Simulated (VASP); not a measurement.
Given:

```xyz
2
Lattice="1.3357 -2.3134 0.0000 1.3357 2.3134 0.0000 0.0000 0.0000 4.8533" Properties=species:S:1:pos:R:3 pbc="T T T"
Zn     1.3357     0.7711     1.2133
Zn     1.3357    -0.7711     3.6400
```

All values below come from PBE GGA, VASP's PBE PAW potentials (set 64) (plane waves; VASP 6.6.1). Run with 480 eV cut-off, 14×14×8 Γ-centred mesh, first-order Methfessel-Paxton smearing of 0.10 eV, potentials Zn.

Each row applies one change to this cell, which was relaxed at other settings and keeps the small stress of the first row; at a fixed cut-off the stress holds a Pulay part, so it need not integrate to ΔE exactly. Stress is in GPa, positive when the cell is compressed.

```tsv
change	ΔE (meV/atom)	σxx	σyy	σzz	largest shear component, with its sign (GPa)	largest force (eV/Å)
none	0.0	0.64	0.64	0.34	0.00	0.000
biaxial strain of -0.5 % in the xz plane	0.9	1.64	1.28	1.04	0.00	0.000
biaxial strain of +0.5 % in the yz plane	-0.1	0.12	-0.19	-0.45	0.00	0.001
atom 1 (Zn) moved by -0.100 Å along x	1.5	0.72	0.67	0.47	0.09	0.059
atom 1 (Zn) moved by 0.025 Å along y	0.1	0.63	0.67	0.35	0.00	0.015
isotropic strain of +3.0 %	?	?	?	?	?	?
atom 2 (Zn) moved by -0.050 Å along x	0.4	0.66	0.65	0.38	-0.04	0.030
```

What belongs in the gaps?

- isotropic strain of +3.0 %, ΔE (meV/atom): 20.4
- isotropic strain of +3.0 %, σxx: -5.12
- isotropic strain of +3.0 %, σyy: -5.12
- isotropic strain of +3.0 %, σzz: -4.22
- isotropic strain of +3.0 %, largest shear component, with its sign (GPa): 0.00
- isotropic strain of +3.0 %, largest force (eV/Å): 0.000

Failed runs are left out, and for metals the shear rows, which the mesh's noise covers.

The compound is Zn in the hcp structure.
